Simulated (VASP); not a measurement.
```
KNbO3
1.0
    3.95971     0.00000     0.00000
    0.00000     2.84152     2.85122
    0.00000    -2.84152     2.85122
K Nb O
1 1 3
Direct
  0.50000   0.51236   0.51236
  0.00000   0.00041   0.00041
  0.00000   0.53277   0.02873
  0.00000   0.02873   0.53277
  0.50000   0.03375   0.03375
```

Calculation: PBEsol GGA, VASP's PBE PAW potentials (set 64) (plane waves; VASP). Numerical set-up: 520 eV cut-off, 6×6×6 Γ-centred mesh, tetrahedra with Blöchl corrections, potentials K_sv Nb_sv O.

Question: What does the run give for the energy per atom (σ→0), band gap (on the k-mesh) with the smallest direct gap where there is one?

Answer: 
| Item | Result |
|---|---|
| band gap (on the k-mesh) | 1.93 eV |
| smallest direct gap (on the k-mesh) | 2.77 eV |
| energy per atom (σ→0) | -786.0 kJ/mol-atom |

Total energies compare only between runs with the same potentials, cut-off and functional.

The structure comes from a computed database's KNbO3 entry (Amm2); how it stands against other phases isn't given here. It was relaxed first.
